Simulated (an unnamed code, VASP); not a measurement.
# HfTe2: VASP beside the unnamed code, part 2 of 2

Wanted: the spread between two codes on one cell, functional and k mesh. The cell is taken from a series of runs on this material, whose earlier steps may have relaxed, scaled, displaced or heated it; both programs get it as it stands.

VASP 6.6.1 and the unnamed code.

So far: The starting structure; the unnamed code: zone-centre phonons, LDA.

## 3. VASP: zone-centre phonons, LDA

Level of this step: LDA; plane waves and PAW (Hf_pv, Te) (VASP).

The same cell, functional (in two slightly different forms), mesh and smearing now go to VASP, with its own data sets.

Lines of VASP's logs that name or quote its potential files are left out.

INCAR reads:

```
SYSTEM = HfTe2
PREC = Accurate
ENCUT = 500
EDIFF = 1E-08
NELM = 120
ISMEAR = 0
SIGMA = 0.02
LREAL = .FALSE.
ALGO = Normal
GGA = PW92
NBANDS = 17
LASPH = .TRUE.
LORBIT = 11
LWAVE = .FALSE.
LCHARG = .FALSE.
ISIF = 2
IBRION = 8
GGA_COMPAT = .FALSE.
NELMDL = -8
KPAR = 2
```

POSCAR reads:

```
HfTe2
1.0
    3.7258824733      0.0000000000      0.0000000000
   -1.8629412366      3.2267088734      0.0000000000
    0.0000000000      0.0000000000     31.0000000000
Hf Te
1 2
Direct
    0.3333333333      0.6666666667      0.3225806452
    0.6666666666      0.3333333334      0.3824332767
    0.6666666666      0.3333333334      0.2627280137
```

KPOINTS reads:

```
Automatic mesh
0
Gamma
12 12 1
0 0 0
```

PAW data sets: Hf_pv and Te (LDA family, release 64).

Run with:

```
$ mpirun -np 2 vasp_std
```

Numbers of over 12 decimals in the logs are rounded to 6 here.

Output:

```text
[banner, memory and clock lines left out]
running    2 mpi-ranks, on    1 nodes
 distrk:  each k-point on    1 cores,    2 groups
 distr:  one band on    1 cores,    1 groups

 POSCAR found type information on POSCAR HfTe
 POSCAR found :  2 types and       3 ions
|                                                                             |
|               ----> ADVICE to this user running VASP <----                  |
|                                                                             |
|     You enforced a specific xc type in the INCAR file but a different       |
|     [... a line on the potential file left out ...]
|     I HOPE YOU KNOW WHAT YOU ARE DOING!                                     |
|                                                                             |

 LDA part: xc-table for (Slater(with rela. corr.)+PW92), standard interpolation
 POSCAR, INCAR and KPOINTS ok, starting setup
 FFT: planning ... GRIDC
 FFT: planning ... GRID_SOFT
 FFT: planning ... GRID
 WAVECAR not read
 entering main loop
       N       E                     dE             d eps       ncg     rms          rms(c)
DAV:   1     0.943471327751E+02    0.94347E+02   -0.85757E+03   806   0.870E+02
DAV:   2    -0.115618510378E+02   -0.10591E+03   -0.10404E+03   895   0.150E+02
DAV:   3    -0.207381004193E+02   -0.91762E+01   -0.91375E+01   993   0.438E+01
DAV:   4    -0.209551135529E+02   -0.21701E+00   -0.21683E+00  1044   0.739E+00
DAV:   5    -0.209576179164E+02   -0.25044E-02   -0.25037E-02  1009   0.845E-01
DAV:   6    -0.209576967481E+02   -0.78832E-04   -0.78829E-04  1043   0.108E-01
DAV:   7    -0.209576981153E+02   -0.13672E-05   -0.13673E-05  1033   0.151E-02
DAV:   8    -0.209576981552E+02   -0.39870E-07   -0.39756E-07  1035   0.203E-03    0.460E+01
DAV:   9    -0.202345885872E+02    0.72311E+00   -0.25323E+00   733   0.668E+00    0.321E+01
DAV:  10    -0.202265125990E+02    0.80760E-02   -0.20233E+00   796   0.661E+00    0.115E+01
DAV:  11    -0.200897375404E+02    0.13678E+00   -0.68327E-01   791   0.342E+00    0.105E+00
DAV:  12    -0.200897699828E+02   -0.32442E-04   -0.36059E-02   836   0.901E-01    0.132E+00
DAV:  13    -0.200890732899E+02    0.69669E-03   -0.44918E-03   801   0.340E-01    0.336E-01
DAV:  14    -0.200892131550E+02   -0.13987E-03   -0.40797E-04   852   0.112E-01    0.456E-01
[...]
DAV:  24    -0.200902450375E+02   -0.35695E-05   -0.18432E-07   809   0.109E-03    0.658E-04
DAV:  25    -0.200902478824E+02   -0.28450E-05   -0.49746E-08   719   0.494E-04    0.506E-04
DAV:  26    -0.200902502928E+02   -0.24103E-05   -0.71290E-08   703   0.535E-04    0.567E-04
DAV:  27    -0.200902506139E+02   -0.32116E-06   -0.12079E-09   736   0.109E-04    0.196E-04
DAV:  28    -0.200902510292E+02   -0.41526E-06   -0.39194E-09   638   0.181E-04    0.773E-05
DAV:  29    -0.200902510761E+02   -0.46962E-07    0.37808E-10   702   0.556E-05    0.373E-05
DAV:  30    -0.200902511127E+02   -0.36530E-07    0.40702E-10   585   0.418E-05    0.304E-05
DAV:  31    -0.200902511170E+02   -0.43347E-08    0.61210E-10   492   0.145E-05
   1 F= -.20090251E+02 E0= -.20090033E+02  d E =-.436395E-03
 Linear response reoptimize wavefunctions to high precision
DAV:   1    -0.200902511202E+02   -0.31741E-08    0.61913E-10   576   0.108E-05
DAV:   2    -0.200902511201E+02    0.66393E-10    0.61871E-10   388   0.387E-06
 Linear response DOF=           4
 Linear response progress:
  Degree of freedom:   1/  4
       N       E                     dE             d eps       ncg     rms          rms(c)
RMM:   1    -0.209722289914E+00   -0.20972E+00    0.48791E+00  2712   0.129E+01
RMM:   2    -0.218312516097E+00   -0.85902E-02   -0.39742E-02  3834   0.122E+00    0.748E-01
RMM:   3    -0.218097317947E+00    0.21520E-03   -0.23419E-03  5347   0.214E-01    0.384E-01
RMM:   4    -0.217791923647E+00    0.30539E-03   -0.25418E-04  5473   0.650E-02    0.211E-01
RMM:   5    -0.217584009873E+00    0.20791E-03   -0.12122E-05  5483   0.322E-02    0.236E-02
RMM:   6    -0.217581647105E+00    0.23628E-05   -0.23852E-05  5465   0.975E-03    0.123E-02
RMM:   7    -0.217578864649E+00    0.27825E-05   -0.15814E-05  5934   0.331E-03    0.630E-03
RMM:   8    -0.217576762167E+00    0.21025E-05   -0.38601E-06  5798   0.123E-03    0.186E-03
RMM:   9    -0.217575776900E+00    0.98527E-06   -0.29061E-06  6028   0.583E-04    0.224E-04
RMM:  10    -0.217575535935E+00    0.24096E-06   -0.32145E-06  5881   0.270E-04    0.702E-05
RMM:  11    -0.217575283910E+00    0.25203E-06   -0.21201E-06  5999   0.151E-04    0.541E-05
RMM:  12    -0.217575087870E+00    0.19604E-06   -0.98103E-07  6141   0.977E-05    0.365E-05
RMM:  13    -0.217574935839E+00    0.15203E-06   -0.26010E-07  5992   0.705E-05    0.130E-05
RMM:  14    -0.217574916157E+00    0.19682E-07   -0.27109E-07  5599   0.499E-05    0.925E-06
RMM:  15    -0.217574889026E+00    0.27131E-07   -0.86908E-08  5206   0.373E-05    0.410E-06
RMM:  16    -0.217574904385E+00   -0.15359E-07   -0.34925E-07  4523   0.306E-05    0.365E-06
RMM:  17    -0.217574884328E+00    0.20056E-07   -0.16407E-07  3337   0.260E-05    0.212E-06
RMM:  18    -0.217574884028E+00    0.30081E-09   -0.16760E-07  3112   0.235E-05    0.283E-06
RMM:  19    -0.217574880384E+00    0.36437E-08   -0.44667E-08  3458   0.223E-05    0.655E-06
 first order change of Fermi-energy  -0.37733E-03
 force on displaced ion       1 direction 1 :  -2.861  -0.001   0.000
 Linear response progress:
  Degree of freedom:   2/  4
       N       E                     dE             d eps       ncg     rms          rms(c)
RMM:   1    -0.257695829554E+00   -0.25770E+00    0.55937E+00   747   0.134E+01
RMM:   2    -0.267167693565E+00   -0.94719E-02   -0.46803E-02   983   0.127E+00    0.629E-01
RMM:   3    -0.266414996400E+00    0.75270E-03   -0.34143E-03  1324   0.266E-01    0.241E-01
RMM:   4    -0.266076259898E+00    0.33874E-03   -0.40131E-04  1389   0.849E-02    0.180E-01
RMM:   5    -0.265817462442E+00    0.25880E-03   -0.58747E-05  1353   0.461E-02    0.823E-02
RMM:   6    -0.265714556761E+00    0.10291E-03    0.51425E-06  1265   0.268E-02    0.765E-03
RMM:   7    -0.265723676013E+00   -0.91193E-05    0.21654E-05  1423   0.909E-03    0.931E-03
RMM:   8    -0.265732105280E+00   -0.84293E-05    0.23461E-05  1413   0.443E-03    0.669E-03
RMM:   9    -0.265736648666E+00   -0.45434E-05    0.19593E-05  1375   0.289E-03    0.202E-03
RMM:  10    -0.265735330812E+00    0.13179E-05    0.16667E-05  1301   0.182E-03    0.157E-03
RMM:  11    -0.265735282251E+00    0.48561E-07    0.12982E-05  1356   0.101E-03    0.428E-04
RMM:  12    -0.265734381862E+00    0.90039E-06    0.78612E-06  1271   0.835E-04    0.621E-04
RMM:  13    -0.265734329414E+00    0.52448E-07    0.40903E-06  1434   0.454E-04    0.812E-05
RMM:  14    -0.265734361543E+00   -0.32129E-07    0.17579E-06  1319   0.295E-04    0.258E-04
[...]
RMM:  22    -0.265734207964E+00    0.34770E-08   -0.15338E-06  1291   0.361E-05    0.779E-06
RMM:  23    -0.265734207416E+00    0.54806E-09   -0.15709E-06  1003   0.325E-05    0.124E-06
RMM:  24    -0.265734206291E+00    0.11247E-08   -0.16362E-06   916   0.308E-05    0.151E-06
RMM:  25    -0.265734202597E+00    0.36943E-08   -0.15218E-06  1081   0.304E-05    0.105E-06
RMM:  26    -0.265734202629E+00   -0.32744E-10   -0.13505E-06   795   0.292E-05    0.212E-07
RMM:  27    -0.265734203028E+00   -0.39888E-09   -0.13402E-06   768   0.289E-05    0.205E-07
RMM:  28    -0.265734203398E+00   -0.36946E-09   -0.13536E-06   719   0.287E-05    0.422E-07
RMM:  29    -0.265734202827E+00    0.57047E-09   -0.13770E-06   692   0.285E-05    0.835E-08
 first order change of Fermi-energy   0.38450E-04
 force on displaced ion       1 direction 3 :   0.000  -0.000 -13.218
 Linear response progress:
  Degree of freedom:   3/  4
       N       E                     dE             d eps       ncg     rms          rms(c)
RMM:   1    -0.420965023555E-01   -0.42097E-01    0.37683E-02  6142   0.102E+00
RMM:   2    -0.431023491525E-01   -0.10058E-02   -0.18718E-03  4589   0.233E-01    0.350E-01
RMM:   3    -0.431976516265E-01   -0.95302E-04   -0.26188E-04  4396   0.846E-02    0.213E-01
RMM:   4    -0.434405533361E-01   -0.24290E-03   -0.11036E-04  4294   0.534E-02    0.837E-03
RMM:   5    -0.434184522103E-01    0.22101E-04   -0.61176E-06  4643   0.144E-02    0.510E-03
RMM:   6    -0.434047752330E-01    0.13677E-04   -0.10623E-06  4605   0.553E-03    0.235E-03
RMM:   7    -0.434032300953E-01    0.15451E-05   -0.19803E-07  4779   0.151E-03    0.175E-03
RMM:   8    -0.434026606451E-01    0.56945E-06   -0.88963E-08  4891   0.474E-04    0.909E-04
RMM:   9    -0.434029806736E-01   -0.32003E-06   -0.14146E-08  4899   0.181E-04    0.419E-04
RMM:  10    -0.434030141726E-01   -0.33499E-07   -0.14093E-08  4849   0.774E-05    0.424E-05
RMM:  11    -0.434030122191E-01    0.19535E-08   -0.13081E-08  4922   0.336E-05    0.759E-06
 first order change of Fermi-energy   0.16872E-03
 force on displaced ion       2 direction 1 :  -1.712   0.001   0.002
 Linear response progress:
  Degree of freedom:   4/  4
       N       E                     dE             d eps       ncg     rms          rms(c)
RMM:   1    -0.835487338639E-01   -0.83549E-01    0.65325E-02  1540   0.112E+00
RMM:   2    -0.834195995279E-01    0.12913E-03   -0.27497E-03  1224   0.264E-01    0.491E-01
RMM:   3    -0.832303263920E-01    0.18927E-03   -0.54076E-04  1109   0.106E-01    0.266E-01
RMM:   4    -0.832078559859E-01    0.22470E-04   -0.17718E-04  1065   0.584E-02    0.817E-02
RMM:   5    -0.831909105331E-01    0.16945E-04   -0.40514E-05  1077   0.275E-02    0.147E-02
RMM:   6    -0.831816877543E-01    0.92228E-05   -0.21105E-06  1182   0.852E-03    0.874E-03
RMM:   7    -0.831765053145E-01    0.51824E-05   -0.71372E-07  1158   0.423E-03    0.304E-03
RMM:   8    -0.831777012532E-01   -0.11959E-05   -0.91326E-08  1128   0.139E-03    0.248E-03
RMM:   9    -0.831794150038E-01   -0.17138E-05    0.20056E-08  1162   0.955E-04    0.901E-04
RMM:  10    -0.831802022833E-01   -0.78728E-06   -0.30598E-08  1168   0.479E-04    0.255E-04
RMM:  11    -0.831807489205E-01   -0.54664E-06   -0.23487E-08  1232   0.273E-04    0.150E-04
RMM:  12    -0.831817811440E-01   -0.10322E-05   -0.31432E-08  1209   0.449E-04    0.342E-04
RMM:  13    -0.831818103355E-01   -0.29192E-07   -0.26029E-08  1242   0.111E-04    0.149E-04
RMM:  14    -0.831821876150E-01   -0.37728E-06   -0.92910E-09  1218   0.207E-04    0.108E-04
RMM:  15    -0.831822681121E-01   -0.80497E-07   -0.16247E-09  1244   0.109E-04    0.444E-05
RMM:  16    -0.831822975080E-01   -0.29396E-07    0.17540E-09  1237   0.924E-05    0.403E-05
RMM:  17    -0.831822973864E-01    0.12162E-09    0.25604E-09  1239   0.393E-05    0.239E-05
 first order change of Fermi-energy   0.46907E+00
 force on displaced ion       2 direction 3 :   0.000  -0.000  -9.443
 Linear response finished
```

From OUTCAR (step 3):

```text
ion  position               nearest neighbor table
   1  0.333  0.667  0.323-   2 2.84   3 2.84   2 2.84   3 2.84   2 2.84   3 2.84
   2  0.667  0.333  0.382-   1 2.84   1 2.84   1 2.84
   3  0.667  0.333  0.263-   1 2.84   1 2.84   1 2.84

  LATTYP: Found a hexagonal cell.
 ALAT       =     3.7258824733
 C/A-ratio  =     8.3201765547

 Subroutine GETGRP returns: Found 12 space group operations
 (whereof  6 operations were pure point group operations)

The static configuration has the point symmetry C_3v.
 The point group associated with its full space group is D_3h.

 Found     19 irreducible k-points:

   k-points           NKPTS =     19   k-points in BZ     NKDIM =     19   number of bands    NBANDS=     17

   dimension x,y,z NGX =    28 NGY =   28 NGZ =  240
   dimension x,y,z NGXF=    56 NGYF=   56 NGZF=  480

   ENCUT  =  500.0 eV  36.75 Ry    6.06 a.u.   6.79  6.79 56.52*2*pi/ulx,y,z

   NELECT =      22.0000    total number of electrons

 k-points in reciprocal lattice and weights: Automatic mesh
   0.00000000  0.00000000  0.00000000       0.007
   0.08333333 -0.00000000  0.00000000       0.042
   0.16666667 -0.00000000  0.00000000       0.042
   0.25000000 -0.00000000  0.00000000       0.042
   0.33333333  0.00000000  0.00000000       0.042
   0.41666667 -0.00000000  0.00000000       0.042
   0.50000000 -0.00000000  0.00000000       0.021
   0.08333333  0.08333333  0.00000000       0.042
   0.16666667  0.08333333  0.00000000       0.083
[...]
0.33333333  0.25000000  0.00000000       0.083
   0.33333333  0.33333333  0.00000000       0.014

 average (electrostatic) potential at core
       1 -45.6302       2 -97.2121       3 -97.2121

  Total        1.2411981      1.2411981      0.0620055      0.0000000      0.0000000      0.0000000
  in kB        5.3358185      5.3358185      0.2665569      0.0000000      0.0000000      0.0000000
  external PRESSURE =       3.6460647 kB  Pullay stress =       0.0000000 kB

  energy-cutoff  :      500.00
  volume of cell :      372.69
      direct lattice vectors                 reciprocal lattice vectors
     3.725882473  0.000000000  0.000000000     0.268392792  0.154956651  0.000000000
    -1.862941237  3.226708873  0.000000000     0.000000000  0.309913302  0.000000000
     0.000000000  0.000000000 31.000000000     0.000000000  0.000000000  0.032258065

 POSITION                                       TOTAL-FORCE (eV/Angst)
 -----------------------------------------------------------------------------------
     -0.00000      2.15114     10.00000         0.000000     -0.000000     -0.000000
      1.86294      1.07557     11.85543         0.000000      0.000000      0.018434
      1.86294      1.07557      8.14457        -0.000000      0.000000     -0.018434
 -----------------------------------------------------------------------------------
    total drift:                                0.000000     -0.000000     -0.000001

 Eigenvectors and eigenvalues of the dynamical matrix
 ----------------------------------------------------

   1 f  =    5.545915 THz    34.846010 2PiTHz  184.991802 cm-1    22.936050 meV
             X         Y         Z           dx          dy          dz
     -0.000000  2.151139 10.000000    -0.000000   -0.000000   -0.767091
      1.862941  1.075570 11.855432    -0.000000    0.000000    0.453636
      1.862941  1.075570  8.144568     0.000000    0.000000    0.453636

   2 f  =    4.849099 THz    30.467787 2PiTHz  161.748528 cm-1    20.054253 meV
             X         Y         Z           dx          dy          dz
     -0.000000  2.151139 10.000000    -0.000000   -0.000000   -0.000000
      1.862941  1.075570 11.855432    -0.000000    0.000000    0.707107
      1.862941  1.075570  8.144568     0.000000    0.000000   -0.707107

   3 f  =    2.582418 THz    16.225811 2PiTHz   86.140196 cm-1    10.680018 meV
             X         Y         Z           dx          dy          dz
     -0.000000  2.151139 10.000000    -0.502935   -0.578293    0.000000
      1.862941  1.075570 11.855432     0.298075    0.342737   -0.000000
      1.862941  1.075570  8.144568     0.298075    0.342737    0.000000

   4 f  =    2.582418 THz    16.225811 2PiTHz   86.140196 cm-1    10.680018 meV
             X         Y         Z           dx          dy          dz
     -0.000000  2.151139 10.000000    -0.578293    0.502935    0.000000
      1.862941  1.075570 11.855432     0.342737   -0.298075    0.000000
      1.862941  1.075570  8.144568     0.342737   -0.298075    0.000000

   5 f  =    1.950623 THz    12.256128 2PiTHz   65.065791 cm-1     8.067126 meV
             X         Y         Z           dx          dy          dz
     -0.000000  2.151139 10.000000     0.000000    0.000000   -0.000000
      1.862941  1.075570 11.855432     0.464023    0.533557   -0.000000
      1.862941  1.075570  8.144568    -0.464023   -0.533557   -0.000000

   6 f  =    1.950623 THz    12.256128 2PiTHz   65.065791 cm-1     8.067126 meV
             X         Y         Z           dx          dy          dz
     -0.000000  2.151139 10.000000     0.000000   -0.000000    0.000000
      1.862941  1.075570 11.855432    -0.533557    0.464023    0.000000
      1.862941  1.075570  8.144568     0.533557   -0.464023    0.000000

   7 f/i=    0.000061 THz     0.000384 2PiTHz    0.002040 cm-1     0.000253 meV
             X         Y         Z           dx          dy          dz
     -0.000000  2.151139 10.000000     0.000000   -0.000000    0.641539
      1.862941  1.075570 11.855432     0.000000   -0.000000    0.542415
      1.862941  1.075570  8.144568     0.000000   -0.000000    0.542415

   8 f/i=    0.002814 THz     0.017684 2PiTHz    0.093881 cm-1     0.011640 meV
             X         Y         Z           dx          dy          dz
     -0.000000  2.151139 10.000000    -0.593912    0.244749    0.000000
      1.862941  1.075570 11.855432    -0.501048    0.206480    0.000000
      1.862941  1.075570  8.144568    -0.501048    0.206480    0.000000

   9 f/i=    0.002814 THz     0.017684 2PiTHz    0.093881 cm-1     0.011640 meV
             X         Y         Z           dx          dy          dz
     -0.000000  2.151139 10.000000    -0.244749   -0.593912    0.000000
      1.862941  1.075570 11.855432    -0.206480   -0.501048    0.000000
      1.862941  1.075570  8.144568    -0.206480   -0.501048    0.000000

 ELASTIC MODULI CONTR FROM IONIC RELAXATION (kBar)
 Direction    XX          YY          ZZ          XY          YZ          ZX
 --------------------------------------------------------------------------------
 XX        -108.7419     35.8367   -114.9353     -0.0000      0.0000      0.0000
 YY          35.8367   -108.7419   -114.9353     -0.0000      0.0000     -0.0000
 ZZ        -114.9353   -114.9353   -362.3923     -0.0000      0.0000     -0.0000
 XY          -0.0000     -0.0000     -0.0000    -72.2893      0.0000      0.0000
 YZ           0.0000     -0.0000      0.0000      0.0000    -49.2094     -0.0000
 ZX           0.0000     -0.0000     -0.0000      0.0000     -0.0000    -42.6569
 --------------------------------------------------------------------------------
```

Harder data sets than Hf_pv exist (the GW ones), and pressures, volumes and forces can shift noticeably with them.

## 4. Comparison

Known differences besides the potentials themselves: the unnamed code cuts the interaction across the vacuum, VASP repeats the sheet without a dipole correction; the data sets hold 58 valence electrons in the unnamed code (on its PAW soft_1 files) and 22 in VASP; the cutoff is 420 eV in the unnamed code and 500 eV in VASP; VASP's log shows a relativistic correction to its local exchange, the unnamed code's none. Total energies have different zeros and are not compared.

Compared:

| quantity | unnamed code | VASP | difference |
| --- | --- | --- | --- |
| optical mode 1 to 2 (cm⁻¹) | 65.3 | 65.1 | +0.38 % |
| optical mode 3 to 4 (cm⁻¹) | 83.7 | 86.1 | -2.83 % |
| optical mode 5 (cm⁻¹) | 160.4 | 161.7 | -0.85 % |
| optical mode 6 (cm⁻¹) | 185.5 | 185.0 | +0.25 % |

Modes are paired by rising frequency, not by their patterns, so a pair may set unlike modes beside each other; they are those without the splitting of longitudinal modes. Where the cell holds vacuum, a pressure given here is an average over it and none of the material.

## 5. Outcome

```
r.m.s. difference of the optical zone-centre modes, each program's sorted by frequency (zone-centre phonons, LDA) : 1.5 cm⁻¹
difference in optical mode 3 to 4 (zone-centre phonons, LDA)                                                      : -2.8 %
```

In words: The r.m.s. difference of the optical zone-centre modes, each program's sorted by frequency is 1.5 cm⁻¹ (zone-centre phonons, LDA). The data sets hold unlike numbers of valence electrons (58 in the unnamed code and 22 in VASP), so part of the differences may come from the potentials. Among the rows given in per cent, the largest difference of the zone-centre phonons, LDA pair is in optical mode 3 to 4, -2.8 %. How closely two codes agree says nothing of how well the functional describes the real material.

[Lines on the potential files, build, host, timing and source positions are cut from VASP's logs without a mark.]

[Logs are printed without paths, hosts, clocks, repeated set-up lines and the standing remarks that a program may print on its own settings, such as how far it seeks lower states.]

[Hosts, paths, dates, database ids (printed as entryN), source tags and the programs' standing remarks are cut or masked in the printed files.]

[VASP runs that did not converge can be left out without a line of their own.]
